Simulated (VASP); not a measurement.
```yaml
crystal:
  lattice:
    - [1.56950, -2.78583, 0.00000]
    - [1.56950, 2.78583, 0.00000]
    - [0.00000, 0.00000, 3.42339]
  atoms:
    - { symbol: Hf, position: [0.00000, 0.00000, 0.00000] }
    - { symbol: B, position: [0.33333, 0.66667, 0.50000] }
    - { symbol: B, position: [0.67318, 0.33985, 0.50000] }
```

Method: PBE GGA, VASP's PBE PAW potentials (set 64) (plane waves; VASP 6.6.1). Settings: 520 eV cut-off, 10×10×8 Γ-centred mesh, first-order Methfessel-Paxton smearing of 0.10 eV, potentials Hf_pv B.

Unless said otherwise, spin-orbit coupling is left out, though it shifts the bands of the heavy elements here.

Q: Predict the energy per atom (σ→0), pressure, largest force, band gap (on the k-mesh) with the smallest direct gap where there is one.

A: 
```yaml
band gap (on the k-mesh): none (metal, semimetal or under 0.01 eV)
energy per atom (σ→0): -8.786 eV/atom
pressure: -1.17 GPa
largest_force: 0.314 eV/Å
```

Total energies compare only between runs with the same potentials, cut-off and functional.

The compound is HfB2 in the AlB2 type structure. The cell was not relaxed at this level, atoms are displaced from their ideal sites.
